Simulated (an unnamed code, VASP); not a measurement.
# Two plane-wave programs on Mg3MoS2 (an interface model)

```
CELL_PARAMETERS angstrom
3.11996 0.00000 0.00000
-1.55998 2.70196 0.00000
0.00000 0.00000 24.90328
ATOMIC_POSITIONS crystal
Mg 0.66667 0.33333 0.28109
Mg 0.33333 0.66667 0.38097
Mg 0.66667 0.33333 0.47967
S 0.66667 0.33333 0.58244
S 0.66667 0.33333 0.70813
Mo 0.00000 0.00000 0.64571
```

Alike in both runs: functional LDA; k mesh 12 × 12 × 1; occupations methfessel-paxton of order 1, width 0.1 eV; no spin polarisation.

The unnamed code relaxed the structure, and its values are those at the end. VASP's run is a single point on that final structure, the one shown.

|  | VASP | unnamed code |
| --- | --- | --- |
| version | VASP 6.6.1 | unnamed code |
| potentials or method | VASP PAW LDA potentials, release 64 (Mg, S, Mo_sv) | scalar-relativistic, plane waves, PAW |
| plane-wave cutoff (eV) | 520 | 420 |
| valence electrons in the cell | 32 | 56 |

|  | VASP | unnamed code | unnamed code less VASP |
| --- | --- | --- | --- |
| gap on the k mesh at the Fermi level (eV) | none | none | - |
| rms of the force components (eV/Å) | 0.014 | 0.005 | -0.0091 |

A gap of «none» marks a metal or a gap that the smearing closes. The two sets of potentials don't hold the same shells in valence. The unnamed code warned: «vacuum_density_over_bound».

How long it took:

|  | unnamed code | VASP |
| --- | --- | --- |
| wall time | 18 s | not given |
| run on | 2 threads | 1 core |
| processor | Arm Neoverse V2 | Intel Xeon 6975P-C (Granite Rapids) |
| launch command | `dft run input.yaml --threads 2 --pin off --max-ram 5120MiB --backend cpu --events-out ev --progress --plain --runs-dir out` | `mpirun -np 1 vasp_std > vasp.out` |

Each time is that of a single run on a host shared with other jobs, which can slow it. The unnamed code's time covers its whole relaxation, of 3 steps. The unnamed code was a development build.
